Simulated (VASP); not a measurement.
All values below come from PBE GGA, VASP's PBE PAW potentials (set 64) (plane waves; VASP).

The input files of a VASP run:

KPOINTS:
```
kpoints
0
gamma
 6 6 6
0 0 0
```

### POSCAR
```
NaCl
1
    0.0000000000     2.7863991379     2.7863991379
    2.7863991379     0.0000000000     2.7863991379
    2.7863991379     2.7863991379     0.0000000000
Na Cl
1 1
Direct
  0.0000000000   0.0000000000   0.0000000000
  0.5000000000   0.5000000000   0.5000000000
```

**INCAR**
```
EDIFF  =  1E-6   # SCF stop (eV)
GGA  =  PE   # PBE
SIGMA  =  0.05   # width (eV)
ENCUT  =  520
ISMEAR  =  0
LWAVE  =  T
NELM  =  100   # most electronic steps
LASPH  =  T   # aspherical one-centre terms
PREC  =  Accurate
ALGO  =  Normal   # blocked Davidson
LREAL  =  F   # projection in real space or not
LCHARG  =  F
SYSTEM  =  NaCl
```

POTCAR, in this order: Na_pv Cl (PBE.64 set). Program: vasp_std.

Output

OUTCAR:
```
 ion  position               nearest neighbor table
   1  0.000  0.000  0.000-
   2  0.500  0.500  0.500-
  LATTYP: Found a face centered cubic cell.
 ALAT       =     5.5727982758
 Subroutine PRICEL returns:
 Original cell was already a primitive cell.
 Subroutine GETGRP returns: Found 48 space group operations
The static configuration has the point symmetry O_h .
The dynamic configuration has the point symmetry O_h .
 Subroutine INISYM returns: Found 48 space group operations
 Subroutine IBZKPT returns following result:
 Found     16 irreducible k-points:

 Following reciprocal coordinates:
            Coordinates               Weight
  0.000000  0.000000  0.000000      1.000000
  0.166667  0.000000  0.000000      8.000000
  0.333333  0.000000  0.000000      8.000000
  0.500000  0.000000  0.000000      4.000000
  0.166667  0.166667  0.000000      6.000000
  0.333333  0.166667  0.000000     24.000000
  0.500000  0.166667  0.000000     24.000000
 -0.333333  0.166667  0.000000     24.000000
 -0.166667  0.166667  0.000000     12.000000
...
```

### OSZICAR
```
       N       E                     dE             d eps       ncg     rms          rms(c)
DAV:   1     0.962046880713E+02    0.96205E+02   -0.74612E+03   352   0.127E+03
DAV:   2     0.935945733081E+00   -0.95269E+02   -0.87707E+02   404   0.287E+02
DAV:   3    -0.678806574935E+01   -0.77240E+01   -0.76764E+01   424   0.819E+01
DAV:   4    -0.694996653503E+01   -0.16190E+00   -0.16177E+00   388   0.128E+01
DAV:   5    -0.695387515559E+01   -0.39086E-02   -0.39084E-02   461   0.199E+00    0.216E+00
DAV:   6    -0.676816543698E+01    0.18571E+00   -0.37084E-01   400   0.417E+00    0.164E+00
DAV:   7    -0.675652634644E+01    0.11639E-01   -0.91184E-02   436   0.209E+00    0.109E+00
DAV:   8    -0.676192813357E+01   -0.54018E-02   -0.92688E-03   358   0.105E+00    0.248E-01
DAV:   9    -0.676186719195E+01    0.60942E-04   -0.18844E-04   439   0.138E-01    0.129E-01
DAV:  10    -0.676199764206E+01   -0.13045E-03   -0.27799E-04   361   0.160E-01    0.454E-02
DAV:  11    -0.676199089852E+01    0.67435E-05   -0.18545E-05   421   0.460E-02    0.724E-03
DAV:  12    -0.676199136212E+01   -0.46359E-06   -0.13067E-06   373   0.134E-02
   1 F= -.67619914E+01 E0= -.67619914E+01  d E =-.164157E-21
```

OUTCAR:
```
------------------------ aborting loop because EDIFF is reached ----------------------------------------
  FORCE on cell =-STRESS in cart. coord.  units (eV):
  Direction    XX          YY          ZZ          XY          YZ          ZX
  --------------------------------------------------------------------------------------
  Total        0.4794883      0.4794883      0.4794883      0.0000000      0.0000000      0.0000000
  in kB       17.7553252     17.7553252     17.7553252      0.0000000      0.0000000      0.0000000
  external PRESSURE =      17.7553252 kB  Pullay stress =       0.0000000 kB
  volume of cell :       43.27
      direct lattice vectors                 reciprocal lattice vectors
     0.000000000  2.786399138  2.786399138    -0.179443064  0.179443064  0.179443064
     2.786399138  0.000000000  2.786399138     0.179443064 -0.179443064  0.179443064
     2.786399138  2.786399138  0.000000000     0.179443064  0.179443064 -0.179443064
  FREE ENERGIE OF THE ION-ELECTRON SYSTEM (eV)
  ---------------------------------------------------
  free  energy   TOTEN  =        -6.7619913621 eV

  energy  without entropy=       -6.7619913621  energy(sigma->0) =       -6.76199136
```
(Selected blocks of OUTCAR.)

**OUTCAR**
```
 val. band max:       -0.5186172851   @ k =   0.0000   0.0000   0.0000

 cond. band min:       4.7309401341   @ k =   0.0000   0.0000   0.0000


 Fermi energy:        -0.1933619369

 k-point     1 :       0.0000    0.0000    0.0000
  band No.  band energies     occupation
      1     -21.2700      2.00000
      2     -21.2700      2.00000
      3     -21.2700      2.00000
      4     -13.2611      2.00000
      5      -0.5186      2.00000
      6      -0.5186      2.00000
      7      -0.5186      2.00000
      8       4.7309      0.00000
      9      10.6372      0.00000
     10      10.6372      0.00000
     11      10.6372      0.00000

 k-point     2 :       0.1667    0.0000    0.0000
  band No.  band energies     occupation
      1     -21.2788      2.00000
      2     -21.2706      2.00000
      3     -21.2706      2.00000
      4     -13.1716      2.00000
      5      -1.1527      2.00000
      6      -0.5931      2.00000
      7      -0.5931      2.00000
      8       5.5644      0.00000
      9       9.8602      0.00000
     10      10.9360      0.00000
     11      10.9360      0.00000

 k-point     3 :       0.3333    0.0000    0.0000
  band No.  band energies     occupation
      1     -21.2961      2.00000
      2     -21.2718      2.00000
      3     -21.2718      2.00000
      4     -12.9842      2.00000
      5      -2.1356      2.00000
      6      -0.7349      2.00000
      7      -0.7349      2.00000
      8       6.6480      0.00000
      9       9.7382      0.00000
     10      10.7709      0.00000
     11      10.7709      0.00000

 k-point     4 :       0.5000    0.0000    0.0000
  band No.  band energies     occupation
      1     -21.3046      2.00000
      2     -21.2724      2.00000
      3     -21.2724      2.00000
      4     -12.8858      2.00000
      5      -2.5525      2.00000
      6      -0.8026      2.00000
      7      -0.8026      2.00000
      8       6.8186      0.00000
      9      10.4037      0.00000
...
```

The compound is NaCl in the rock salt structure. The cell is not at its PBE minimum: the positive pressure in the output shows that it is compressed.
